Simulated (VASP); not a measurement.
Calculation: PBE GGA, VASP's PBE PAW potentials (set 64) (plane waves; VASP).

VASP input:

**INCAR**
```
SYSTEM = TiSe2
PREC = Accurate; ENCUT = 400; LREAL = .FALSE.
LASPH = .TRUE.
EDIFF = 1E-6; NELM = 100; ALGO = Normal
LMAXMIX = 4
ISMEAR = 1; SIGMA = 0.1
GGA = PE
IBRION = 2; NSW = 60; ISIF = 3
EDIFFG = -0.02
LWAVE = .FALSE.; LCHARG = .FALSE.
```

File KPOINTS:
```
K-points
0
gamma
  9 9 4
0 0 0
```

File POSCAR:
```
TiSe2
1
    1.7644855795    -3.0561787427    -0.0000000000
    1.7644855795     3.0561787427     0.0000000000
   -0.0000000000     0.0000000000     6.5776733306
Ti Se
1 2
Direct
  0.0000000000   0.0000000000   0.0000000000
  0.3333330000   0.6666670000   0.2365340645
  0.6666670000   0.3333330000   0.7634659355
```

POTCAR, in this order: Ti_sv Se (PBE.64 set). Program: vasp_std.

Without a dispersion term in the relaxation, distances and binding between the weakly bound layers, chains or molecules are unreliable, and so is what depends on them.

Task: Estimate the energy per atom (σ→0), volume per atom, band gap (on the k-mesh).

Result: 
| Quantity | Result |
|---|---|
| energy per atom (σ→0) | -6068 meV/atom |
| band gap (on the k-mesh) | none (metal, semimetal or under 0.01 eV) |
| volume per atom | 23.73 Å³/atom |

File OSZICAR:
```
...
       N       E                     dE             d eps       ncg     rms          rms(c)
DAV:   1    -0.182052984126E+02   -0.37675E-03   -0.13611E-02  1504   0.149E+00    0.129E-01
DAV:   2    -0.182050822156E+02    0.21620E-03   -0.11891E-03  1392   0.376E-01    0.604E-02
DAV:   3    -0.182050284187E+02    0.53797E-04   -0.71236E-04  1664   0.138E-01    0.487E-02
DAV:   4    -0.182049922282E+02    0.36191E-04   -0.35309E-04  1896   0.150E-01    0.188E-02
DAV:   5    -0.182049918607E+02    0.36747E-06   -0.13155E-05  1560   0.344E-02    0.108E-02
DAV:   6    -0.182049923974E+02   -0.53665E-06   -0.54633E-06  1784   0.156E-02
   3 F= -.18204992E+02 E0= -.18205060E+02  d E =-.771572E-03
```

The compound is TiSe2 in the 1T layered structure. This run relaxes it. Symmetry was kept, so distortions that lower it aren't found. The start is the result of an earlier pass.
